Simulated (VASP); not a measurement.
OSZICAR of a VASP run on K₂S (antifluorite):

OSZICAR:
```
       N       E                     dE             d eps       ncg     rms          rms(c)
DAV:   1     0.155250865997E+03    0.15525E+03   -0.10900E+04   512   0.123E+03
DAV:   2     0.153838205269E+00   -0.15510E+03   -0.15207E+03   584   0.340E+02
DAV:   3    -0.108765005323E+02   -0.11030E+02   -0.11014E+02   984   0.721E+01
DAV:   4    -0.110738956186E+02   -0.19740E+00   -0.19736E+00   696   0.943E+00
DAV:   5    -0.110827929905E+02   -0.88974E-02   -0.88971E-02   864   0.126E+00    0.630E+00
DAV:   6    -0.982673294746E+01    0.12561E+01   -0.37016E+00   560   0.915E+00    0.575E+00
DAV:   7    -0.974577906874E+01    0.80954E-01   -0.10591E+00   648   0.419E+00    0.422E+00
DAV:   8    -0.976344830973E+01   -0.17669E-01   -0.28759E-01   568   0.272E+00    0.916E-01
DAV:   9    -0.974892617297E+01    0.14522E-01   -0.95032E-02   608   0.121E+00    0.350E-01
DAV:  10    -0.975187125288E+01   -0.29451E-02   -0.66863E-03   584   0.439E-01    0.101E-01
DAV:  11    -0.975209329772E+01   -0.22204E-03   -0.74677E-04   736   0.112E-01    0.948E-02
DAV:  12    -0.975223962394E+01   -0.14633E-03   -0.29505E-04   560   0.799E-02    0.545E-02
DAV:  13    -0.975223909552E+01    0.52842E-06   -0.74069E-06   848   0.167E-02    0.161E-02
DAV:  14    -0.975223821653E+01    0.87899E-06   -0.14934E-06   640   0.773E-03    0.672E-03
DAV:  15    -0.975223805245E+01    0.16408E-06   -0.72985E-07   600   0.412E-03    0.213E-03
DAV:  16    -0.975223800860E+01    0.43846E-07   -0.16824E-07   464   0.255E-03
   1 F= -.97522380E+01 E0= -.97522380E+01  d E =-.975224E+01
```

Q: Which electronic solver shows in the log?

A: It is blocked Davidson (ALGO = Normal, or the opening steps of other solvers). The INCAR had ALGO = Normal.

Q: Can the final energy be trusted as converged?

A: Self-consistency was reached. It stopped with EDIFF = 1E-7, NELM = 100, NSW = 30 and EDIFFG = -0.01 after 1 ionic step (PBEsol GGA, plane waves, VASP's PBE PAW potentials (set 64)).

The compound is K2S in the antifluorite structure. This cell was strained or had an atom moved on purpose.
